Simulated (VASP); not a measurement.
Here is the system:

```yaml
crystal:
  lattice:
    - [0.00000, 3.10415, 3.10415]
    - [3.10415, 0.00000, 3.10415]
    - [3.10415, 3.10415, 0.00000]
  atoms:
    - { symbol: Mg, position: [0.25000, 0.25000, 0.25000] }
    - { symbol: Mg, position: [0.75000, 0.75000, 0.75000] }
    - { symbol: Ge, position: [0.00000, 0.00000, 0.00000] }
```

Method: LDA (Ceperley-Alder, Perdew-Zunger), VASP's LDA PAW potentials (set 64) (plane waves; VASP). Settings: 520 eV cut-off, 6×6×6 Γ-centred mesh, Gaussian smearing of 0.050 eV, potentials Mg Ge_d.

Question: The job: Mg2Ge (antifluorite), 3 atoms, LDA, static run, 520 eV, 6×6×6 Γ-centred mesh. Roughly how much core time does it take on a busy server core?

Answer: About 10 core-seconds (one run on a shared machine, a rough figure). It had 16 irreducible k-points, 13 bands, up to 1639 plane waves and 13 electronic steps.

The compound is Mg2Ge in the antifluorite structure. This cell is one point of a volume scan, at 0.97 of the reference volume.
